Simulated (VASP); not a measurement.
Here is the system:

```xyz
4
Lattice="2.3060 -3.9942 0.0000 2.3060 3.9942 0.0000 0.0000 0.0000 7.5363" Properties=species:S:1:pos:R:3 pbc="T T T"
Ag     2.3060    -1.3314     3.7687
Ag     2.3060     1.3314     0.0005
I      2.3060    -1.3314     6.5937
I      2.3060     1.3314     2.8256
```

The numbers are results of r2SCAN+rVV10, VASP's PBE PAW potentials (set 64) (plane waves; VASP 6.6.1), not measurements. Settings: 520 eV cut-off, 6×6×4 Γ-centred mesh, tetrahedra with Blöchl corrections, potentials Ag I.

Unless said otherwise, spin-orbit coupling is left out, though it shifts the bands of the heavy elements here.

### Question
Tabulate the total density of states (states/eV per cell) against energy (eV; zero at the valence-band maximum or, without a gap, the Fermi level).

### Answer

(E (eV), DOS (states/eV)): (-9.93, 0.00); (-9.70, 0.00); (-9.59, 0.00); (-9.36, 0.00); (-9.13, 0.00); (-9.01, 0.00); (-8.79, 0.00); (-8.56, 0.00); (-8.44, 0.00); (-8.21, 0.00); (-7.98, 0.00); (-7.87, 0.00); (-7.64, 0.00); (-7.41, 0.00); (-7.30, 0.00); (-7.07, 0.00); (-6.84, 0.00); (-6.72, 0.00); (-6.50, 0.00); (-6.27, 0.00); (-6.15, 0.00); (-5.92, 0.00); (-5.69, 0.00); (-5.58, 0.00); (-5.35, 0.00); (-5.12, 0.00); (-5.01, 0.00); (-4.78, 0.00); (-4.55, 0.00); (-4.44, 3.23); (-4.21, 12.4); (-3.98, 20.6); (-3.86, 20.4); (-3.63, 0.00); (-3.41, 0.00); (-3.29, 0.00); (-3.06, 37.8); (-2.83, 2.56); (-2.72, 7.88); (-2.49, 4.79); (-2.26, 3.02); (-2.03, 3.20); (-1.92, 3.46); (-1.69, 5.68); (-1.46, 4.41); (-1.34, 3.72); (-1.12, 8.36); (-0.89, 6.59); (-0.77, 5.14); (-0.54, 3.02); (-0.31, 1.56); (-0.20, 1.02); (0.03, 0.00); (0.26, 0.00); (0.37, 0.00); (0.60, 0.00); (0.83, 0.00); (0.94, 0.00); (1.17, 0.00); (1.40, 0.00); (1.52, 0.00); (1.75, 0.00); (1.97, 0.01); (2.09, 0.02); (2.32, 0.07); (2.55, 0.15); (2.66, 0.21); (2.89, 0.33); (3.12, 0.53); (3.23, 0.73); (3.46, 1.40); (3.69, 2.98); (3.81, 3.48); (4.04, 4.25); (4.26, 2.99); (4.38, 2.35); (4.61, 1.28); (4.84, 0.08); (4.95, 0.88); (5.18, 1.87)
Within 2 eV below the valence-band maximum the largest weight inside VASP's projection spheres is Ag d, then I p.

The compound is AgI in the wurtzite structure. It was relaxed first.
